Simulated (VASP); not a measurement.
OSZICAR of a VASP run on Al2Pt (space group Fm-3m):

**OSZICAR**
```
       N       E                     dE             d eps       ncg     rms          rms(c)
DAV:   1     0.280613212881E+02    0.28061E+02   -0.48473E+03   528   0.702E+02
DAV:   2    -0.156573248739E+02   -0.43719E+02   -0.39665E+02   604   0.142E+02
DAV:   3    -0.167914849160E+02   -0.11342E+01   -0.11203E+01   596   0.221E+01
DAV:   4    -0.168008291386E+02   -0.93442E-02   -0.93416E-02   568   0.238E+00
DAV:   5    -0.168009673316E+02   -0.13819E-03   -0.13818E-03   620   0.301E-01    0.818E+00
DAV:   6    -0.163583116319E+02    0.44266E+00   -0.24930E+00   560   0.154E+01    0.216E+00
DAV:   7    -0.162789191786E+02    0.79392E-01   -0.21551E-01   524   0.458E+00    0.163E+00
DAV:   8    -0.162499570858E+02    0.28962E-01   -0.33584E-02   540   0.180E+00    0.256E-01
DAV:   9    -0.162499710139E+02   -0.13928E-04   -0.19099E-03   564   0.426E-01    0.168E-01
DAV:  10    -0.162501501537E+02   -0.17914E-03   -0.33804E-04   524   0.149E-01    0.180E-02
DAV:  11    -0.162501478388E+02    0.23148E-05   -0.18102E-05   584   0.436E-02    0.850E-03
DAV:  12    -0.162501502341E+02   -0.23953E-05   -0.65633E-06   516   0.189E-02    0.234E-03
DAV:  13    -0.162501501712E+02    0.62937E-07   -0.53219E-07   608   0.736E-03    0.621E-04
DAV:  14    -0.162501502269E+02   -0.55744E-07   -0.22690E-08   532   0.133E-03    0.123E-04
DAV:  15    -0.162501502358E+02   -0.88928E-08   -0.60321E-10   340   0.256E-04
   1 F= -.16250150E+02 E0= -.16241393E+02  d E =-.175145E-01
 Linear response reoptimize wavefunctions
DAV:   1    -0.162501502345E+02    0.12735E-08   -0.76651E-11   384   0.679E-05
DAV:   2    -0.162501502345E+02   -0.15234E-10   -0.12620E-11   320   0.273E-05
 Linear response DOF=           2
 Linear response progress:
  Degree of freedom:   1/  2
       N       E                     dE             d eps       ncg     rms          rms(c)
RMM:   1    -0.651035226726E-02   -0.65104E-02    0.15417E-02  3738   0.685E-01
RMM:   2    -0.682160819398E-02   -0.31126E-03   -0.27063E-04  2430   0.117E-01    0.732E-02
RMM:   3    -0.682806119948E-02   -0.64530E-05   -0.16413E-04  2489   0.738E-02    0.371E-02
RMM:   4    -0.691382608087E-02   -0.85765E-04   -0.70884E-05  2465   0.474E-02    0.975E-03
RMM:   5    -0.691278143271E-02    0.10446E-05   -0.25374E-06  2520   0.126E-02    0.145E-03
RMM:   6    -0.691361296106E-02   -0.83153E-06   -0.21690E-07  2571   0.324E-03    0.441E-04
RMM:   7    -0.691133928165E-02    0.22737E-05    0.11616E-08  2591   0.984E-04    0.145E-04
RMM:   8    -0.691138145161E-02   -0.42170E-07   -0.79265E-09  2628   0.207E-04    0.396E-05
RMM:   9    -0.691140307370E-02   -0.21622E-07   -0.19812E-09  2645   0.574E-05    0.132E-05
RMM:  10    -0.691142098923E-02   -0.17916E-07   -0.18931E-08  2636   0.235E-05    0.420E-06
RMM:  11    -0.691142403808E-02   -0.30489E-08   -0.38968E-09  2640   0.101E-05    0.114E-06
 Linear response progress:
  Degree of freedom:   2/  2
       N       E                     dE             d eps       ncg     rms          rms(c)
RMM:   1    -0.256110351207E+00   -0.25611E+00   -0.25913E-01  1614   0.400E+00
RMM:   2    -0.255102037876E+00    0.10083E-02   -0.41364E-03  1462   0.501E-01    0.147E-01
RMM:   3    -0.255167195840E+00   -0.65158E-04   -0.23341E-04  1571   0.126E-01    0.820E-02
RMM:   4    -0.255823397248E+00   -0.65620E-03   -0.47072E-04  1557   0.149E-01    0.138E-02
RMM:   5    -0.255594759621E+00    0.22864E-03   -0.63769E-05  1537   0.548E-02    0.102E-02
RMM:   6    -0.255714692447E+00   -0.11993E-03   -0.25717E-05  1515   0.343E-02    0.543E-03
RMM:   7    -0.255621019099E+00    0.93673E-04   -0.90221E-07  1562   0.773E-03    0.107E-03
RMM:   8    -0.255607771025E+00    0.13248E-04   -0.22414E-07  1588   0.306E-03    0.190E-04
RMM:   9    -0.255608874060E+00   -0.11030E-05    0.11536E-09  1628   0.534E-04    0.743E-05
RMM:  10    -0.255609451905E+00   -0.57784E-06    0.26098E-09  1636   0.204E-04    0.124E-05
RMM:  11    -0.255609217209E+00    0.23470E-06    0.62184E-09  1643   0.675E-05    0.370E-06
RMM:  12    -0.255609262255E+00   -0.45046E-07    0.80392E-09  1574   0.402E-05    0.200E-06
RMM:  13    -0.255609292916E+00   -0.30661E-07    0.14532E-09  1502   0.317E-05    0.914E-07
RMM:  14    -0.255609281063E+00    0.11853E-07   -0.37907E-09  1416   0.298E-05    0.123E-07
RMM:  15    -0.255609279529E+00    0.15342E-08   -0.19514E-09   830   0.286E-05    0.415E-08
 Linear response finished
```

### Question
Which electronic solver shows in the log?

### Answer
It is blocked Davidson (DAV) for the ground state, as the INCAR's ALGO = Normal asks. The RMM lines come only in the linear-response part that follows, so they don't point to ALGO = Fast or VeryFast here.

### Question
Can the final energy be trusted as converged?

### Answer
The self-consistency converged, but the log can't show whether the cutoff and k-mesh are fine enough. The run had EDIFF = 1E-8, NELM = 100 (PBE GGA, plane waves, VASP's PBE PAW potentials (set 64)).

The structure comes from a computed database's Al2Pt entry; how it stands against other phases isn't given here. The cell was not relaxed at this level. The run is one of a series of settings (EDIFF = 1E-8, IBRION = 8, LEPSILON = .FALSE., NSW = 1 against the base run), some of them coarse on purpose.
